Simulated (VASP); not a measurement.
# Hg2TeO (P-4m2) in VASP: single point with PBEsol

Aim: the single point of Hg2TeO with PBEsol.

All numbers are computed with VASP 6.6.1; they aren't measurements. Logs are shortened: lines on timing, memory, paths and dates and some standing lists are left out, and cuts for length are marked.

## (1) The structure

Symmetry: P-4m2, No. 115, tetragonal system. Conventional cell: a = 4.086 Å, b = 4.086 Å, c = 5.779 Å, α = 90.00°, β = 90.00°, γ = 90.00°. Around O (site symmetry -4m2) lie 4 Hg at 2.50 Å. Te (site symmetry -4m2) has 4 Hg at 2.50 Å as nearest neighbours. Hg (site symmetry 2mm) is surrounded by 2 O at 2.50 Å and 2 Te at 2.50 Å.

The cell was built by a generator and needn't be a form met in nature.

## (2) Single point, PBEsol

The input, INCAR:

```
SYSTEM = Hg2TeO
PREC = Accurate ; ENCUT = 520
EDIFF = 1E-7 ; ISMEAR = 0
SIGMA = 0.1 ; LREAL = .FALSE.
LASPH = .TRUE. ; NELM = 80
ALGO = Normal ; ISIF = 2
LWAVE = .FALSE. ; LCHARG = .TRUE.
GGA = PS ; LELF = .TRUE.
LVHAR = .TRUE. ; NBANDS = 26
```

The input, KPOINTS:

```
regular mesh
0
G
  4 4 4
  0 0 0
```

The input, POSCAR:

```
Hg2TeO
1.0
    4.0864000000      0.0000000000      0.0000000000
    0.0000000000      4.0864000000      0.0000000000
    0.0000000000      0.0000000000      5.7790500000
O Te Hg
1 1 2
Direct
    0.0000000000      0.0000000000      0.0000000000
    0.5000000000      0.5000000000      0.5000000000
    0.0000000000      0.5000000000      0.2500000000
    0.5000000000      0.0000000000      0.7500000000
```

Potentials or basis: VASP PAW PBE potentials, release 64 (O, Te, Hg).

Launch:

```console
$ cat potpaw_PBE.64/O/POTCAR potpaw_PBE.64/Te/POTCAR potpaw_PBE.64/Hg/POTCAR > POTCAR
$ mpirun -np 1 vasp_std > vasp.out
```

OUTCAR:

```text
SYSTEM = Hg2TeO
   PREC = Accurate
   ENCUT = 520
   EDIFF = 1E-7
   ISMEAR = 0
   LREAL = .FALSE.
   LASPH = .TRUE.
   NELM = 80
   ISIF = 2
   GGA = PS

 ion  position               nearest neighbor table
   1  0.000  0.000  0.000-   3 2.50   4 2.50   3 2.50   4 2.50
   2  0.500  0.500  0.500-   3 2.50   4 2.50   4 2.50   3 2.50
   3  0.000  0.500  0.250-   1 2.50   2 2.50   1 2.50   2 2.50
   4  0.500  0.000  0.750-   1 2.50   2 2.50   2 2.50   1 2.50

  LATTYP: Found a simple tetragonal cell.
 ALAT       =     4.0864000000
 C/A-ratio  =     1.4142154464

  Lattice vectors:

 A1 = (   4.0864000000,   0.0000000000,   0.0000000000)
 A2 = (   0.0000000000,   4.0864000000,   0.0000000000)
 A3 = (   0.0000000000,   0.0000000000,   5.7790500000)

Analysis of symmetry for initial positions (statically):
=====================================================================
 Subroutine PRICEL returns:
 Original cell was already a primitive cell.

 Routine SETGRP: Setting up the symmetry group for a
 simple tetragonal supercell.

 Subroutine GETGRP returns: Found  8 space group operations
 (whereof  8 operations were pure point group operations)
 out of a pool of 16 trial point group operations.

The static configuration has the point symmetry D_2d.

Analysis of symmetry for dynamics (positions and initial velocities):
=====================================================================
 Subroutine PRICEL returns:
 Original cell was already a primitive cell.

 Routine SETGRP: Setting up the symmetry group for a
 simple tetragonal supercell.

 Subroutine GETGRP returns: Found  8 space group operations
 (whereof  8 operations were pure point group operations)
 out of a pool of 16 trial point group operations.

The dynamic configuration has the point symmetry D_2d.

 Subroutine INISYM returns: Found  8 space group operations
 (whereof  8 operations are pure point group operations),
 and found     1 'primitive' translations

----------------------------------------------------------------------------------------

                                     Primitive cell

  volume of cell :      96.5024

  direct lattice vectors                    reciprocal lattice vectors
     4.086400000  0.000000000  0.000000000     0.244714174  0.000000000  0.000000000
     0.000000000  4.086400000  0.000000000     0.000000000  0.244714174  0.000000000
     0.000000000  0.000000000  5.779050000     0.000000000  0.000000000  0.173038821

  length of vectors
     4.086400000  4.086400000  5.779050000     0.244714174  0.244714174  0.173038821

  position of ions in fractional coordinates (direct lattice)
     0.000000000  0.000000000  0.000000000
     0.500000000  0.500000000  0.500000000
     0.000000000  0.500000000  0.250000000
     0.500000000  0.000000000  0.750000000

  ion indices of the primitive-cell ions
   primitive index   ion index
                 1           1
                 2           2
                 3           3
                 4           4

----------------------------------------------------------------------------------------

 KPOINTS: regular mesh

Automatic generation of k-mesh.
 Grid dimensions read from file:
 generate k-points for:    4    4    4

 Generating k-lattice:

  Cartesian coordinates                     Fractional coordinates (reciprocal lattice)
     0.061178543  0.000000000  0.000000000     0.250000000  0.000000000  0.000000000
     0.000000000  0.061178543  0.000000000     0.000000000  0.250000000  0.000000000
     0.000000000  0.000000000  0.043259705     0.000000000  0.000000000  0.250000000

  Length of vectors
     0.061178543  0.061178543  0.043259705

  Shift w.r.t. Gamma in fractional coordinates (k-lattice)
     0.000000000  0.000000000  0.000000000

 Subroutine IBZKPT returns following result:
 ===========================================

 Found     18 irreducible k-points:

 Following reciprocal coordinates:
            Coordinates               Weight
  0.000000  0.000000  0.000000      1.000000
  0.250000  0.000000  0.000000      4.000000
  0.500000  0.000000  0.000000      2.000000
  0.250000  0.250000  0.000000      4.000000
  0.500000  0.250000  0.000000      4.000000
  0.500000  0.500000  0.000000      1.000000
[... 10 lines left out ...]
  0.500000  0.250000  0.500000      4.000000
  0.500000  0.500000  0.500000      1.000000
   k-points           NKPTS =     18   k-points in BZ     NKDIM =     18   number of bands    NBANDS=     26
   number of dos      NEDOS =    301   number of ions     NIONS =      4
   total plane-waves  NPLWV =  43200
   dimension x,y,z NGX =    30 NGY =   30 NGZ =   48
   dimension x,y,z NGXF=    60 NGYF=   60 NGZF=   96
   ions per type =               1   1   2
   NGX,Y,Z   is equivalent  to a cutoff of  12.20, 12.20, 13.81 a.u.
   NGXF,Y,Z  is equivalent  to a cutoff of  24.41, 24.41, 27.62 a.u.
 SYSTEM =  Hg2TeO
   PREC   = accura    normal or accurate (medium, high low for compatibility)
   ISTART =      0    job   : 0-new  1-cont  2-samecut
   ICHARG =      2    charge: 1-file 2-atom 10-const
   ISPIN  =      1    spin polarized calculation?
   LNONCOLLINEAR =      F non collinear calculations
   LSORBIT =      F    spin-orbit coupling
   LASPH  =      T    aspherical Exc in radial PAW
   ENCUT  =  520.0 eV  38.22 Ry    6.18 a.u.   7.60  7.60 10.75*2*pi/ulx,y,z
   NELM   =     80;   NELMIN=  2; NELMDL= -5     # of ELM steps
   EDIFF  = 0.1E-06   stopping-criterion for ELM
   LREAL  =      F    real-space projection
   EDIFFG = 0.1E-05   stopping-criterion for IOM
   NSW    =      0    number of steps for IOM
   IBRION =     -1    ionic relax: 0-MD 1-quasi-New 2-CG
   NFREE  =      0    steps in history (QN), initial steepest desc. (CG)
   ISIF   =      2    stress and relaxation
   ISYM   =      2    0-nonsym 1-usesym 2-fastsym
   POTIM  = 0.5000    time-step for ionic-motion
   TEBEG  =    0.0;   TEEND  =   0.0 temperature during run
   PSTRESS=    0.0 pullay stress
   NELECT =      36.0000    total number of electrons
   NUPDOWN=      -1.0000    fix difference up-down
   EMIN   =  10.00;   EMAX   =-10.00  energy-range for DOS
   EFERMI =   0.00;   METHOD = LEGACY
   ISMEAR =     0;   SIGMA  =   0.10  broadening in eV -4-tet -1-fermi 0-gaus
   EFERMI_NEDOS =   21; number of points for ismear=-14 and -15
   IALGO  =     38    algorithm
   IMIX   =      4    mixing-type and parameters
     AMIX     =   0.40;   BMIX     =  1.00
     AMIX_MAG =   1.60;   BMIX_MAG =  1.00
  volume/ion in A,a.u.               =      24.13       162.81
  Fermi-wavevector in a.u.,A,eV,Ry     =   1.178500  2.227042 18.896619  1.388862
  Thomas-Fermi vector in A             =   2.314828
   LORBIT       =      0    0 simple, 1 ext, 2 COOP (PROOUT), +10 PAW based schemes
   GGA     = PS    functional components
   LHFCALC =     F    Hartree Fock is set to
   AEXX    =    0.0000 exact exchange contribution
   IVDW    =     0    specifies the selected vdW correction
   LEPSILON=     F    determine dielectric tensor
   LRPA    =     F    only Hartree local field effects (RPA)
 non-spin polarized calculation
 Gauss-broadening in eV      SIGMA  =   0.10
  energy-cutoff  :      520.00
  volume of cell :       96.50
 maximum number of plane-waves:      2632
   NGX = 15   NGY = 15   NGZ = 21

 number of electron      35.9999995 magnetization

 Free energy of the ion-electron system (eV)
  ---------------------------------------------------
  ext. energy  EPLUGINS =         0.00000000
  ---------------------------------------------------
  free energy    TOTEN  =        -8.63230460 eV

  energy without entropy =       -8.62928043  energy(sigma->0) =       -8.63079252

 E-fermi :   2.8073     XC(G=0):  -9.6948

 val. band max:        2.7899623142   @ k =   0.0000   0.0000   0.0000
 cond. band min:       2.9468162075   @ k =   0.5000   0.0000   0.5000
 fundamental gap:      0.1568538932
 Fermi energy:         2.8072934290

 k-point     1 :       0.0000    0.0000    0.0000
  band No.  band energies     occupation
      1     -13.4311      2.00000
      2     -10.4784      2.00000
      3      -5.4858      2.00000
      4      -5.1124      2.00000
      5      -5.1124      2.00000
      6      -4.1744      2.00000
[... 18 lines left out ...]
     25      11.7471      0.00000
     26      11.7510      0.00000

 k-point     2 :       0.2500    0.0000    0.0000
  band No.  band energies     occupation
      1     -13.4001      2.00000
      2     -10.3025      2.00000
      3      -5.3003      2.00000
      4      -5.0861      2.00000
      5      -5.0398      2.00000
      6      -4.2402      2.00000
[... 18 lines left out ...]
     25      11.1112      0.00000
     26      11.4008      0.00000

 k-point     3 :       0.5000    0.0000    0.0000
  band No.  band energies     occupation
      1     -13.3696      2.00000
      2     -10.1104      2.00000
      3      -5.1641      2.00000
      4      -5.0616      2.00000
      5      -4.7565      2.00000
      6      -4.2139      2.00000
[... 18 lines left out ...]
     25      10.6302      0.00000
     26      11.1416      0.00000

 k-point     4 :       0.2500    0.2500    0.0000
  band No.  band energies     occupation
      1     -13.3736      2.00000
      2     -10.1210      2.00000
      3      -5.1236      2.00000
      4      -5.0853      2.00000
      5      -4.9315      2.00000
      6      -4.3254      2.00000
[... 18 lines left out ...]
     25      10.1057      0.00000
     26      11.1145      0.00000
[... 322 lines left out ...]
      1     -13.3692      2.00000
      2     -10.1151      2.00000
      3      -5.0790      2.00000
      4      -5.0415      2.00000
      5      -4.9702      2.00000
      6      -4.2987      2.00000
[... 18 lines left out ...]
     25      10.1217      0.00000
     26      11.2046      0.00000

 k-point    17 :       0.5000    0.2500    0.5000
  band No.  band energies     occupation
      1     -13.3467      2.00000
      2      -9.9234      2.00000
      3      -5.0529      2.00000
      4      -4.8514      2.00000
      5      -4.7778      2.00000
      6      -4.2120      2.00000
[... 18 lines left out ...]
     25      10.3656      0.00000
     26      11.9821      0.00000

 k-point    18 :       0.5000    0.5000    0.5000
  band No.  band energies     occupation
      1     -13.3256      2.00000
      2      -9.7326      2.00000
      3      -4.8092      2.00000
      4      -4.8092      2.00000
      5      -4.7370      2.00000
      6      -4.2077      2.00000
[... 18 lines left out ...]
     25      11.6124      0.00000
     26      11.6124      0.00000

------------------------ aborting loop because EDIFF is reached ----------------------------------------

  FORCE on cell =-STRESS in cart. coord.  units (eV):
  Direction    XX          YY          ZZ          XY          YZ          ZX
  --------------------------------------------------------------------------------------
  -------------------------------------------------------------------------------------
  Total        6.5927044      6.5927044      4.2044116      0.0000000      0.0000000     -0.0000000
  in kB      109.4550952    109.4550952     69.8035651      0.0000000      0.0000000     -0.0000000
  external PRESSURE =      96.2379185 kB  Pullay stress =       0.0000000 kB

 VOLUME and BASIS-vectors are now :
 -----------------------------------------------------------------------------
  energy-cutoff  :      520.00
  volume of cell :       96.50
      direct lattice vectors                 reciprocal lattice vectors
     4.086400000  0.000000000  0.000000000     0.244714174  0.000000000  0.000000000
     0.000000000  4.086400000  0.000000000     0.000000000  0.244714174  0.000000000
     0.000000000  0.000000000  5.779050000     0.000000000  0.000000000  0.173038821

 POSITION                                       TOTAL-FORCE (eV/Angst)
 -----------------------------------------------------------------------------------
      0.00000      0.00000      0.00000         0.000000      0.000000      0.000000
      2.04320      2.04320      2.88952        -0.000000     -0.000000      0.000000
      0.00000      2.04320      1.44476        -0.000000      0.000000     -3.632747
      2.04320      0.00000      4.33429        -0.000000      0.000000      3.632747
 -----------------------------------------------------------------------------------
    total drift:                                0.000000     -0.000000      0.000000

  FREE ENERGIE OF THE ION-ELECTRON SYSTEM (eV)
  ---------------------------------------------------
  free  energy   TOTEN  =        -8.6323046042 eV

  energy  without entropy=       -8.6292804348  energy(sigma->0) =       -8.63079252
```

Wall time 21 s (1 thread of Intel Xeon 6975P-C (Granite Rapids), shared host); peak memory 0.21 GiB.

Results:

| Quantity | Value |
| --- | --- |
| Free energy | -8.6323 eV |
| Pressure | 9.6 GPa |
| Largest force | 3.633 eV/Å |
| Band gap on the k mesh | none (metal or under the smearing width) |

Forces in eV/Å, atoms in the order of the input:
```
O    0.000  0.000  0.000
Te   0.000  0.000  0.000
Hg   0.000  0.000 -3.633
Hg   0.000  0.000  3.633
```

Stress tensor (GPa, compression positive):
```
10.95  0.00  0.00
 0.00 10.95  0.00
 0.00  0.00  6.98
```

Caveat: the k mesh is coarse (spacing up to 0.38 Å⁻¹), so the values aren't converged; the PAW data sets were made with another functional, which shifts forces and pressure a little.
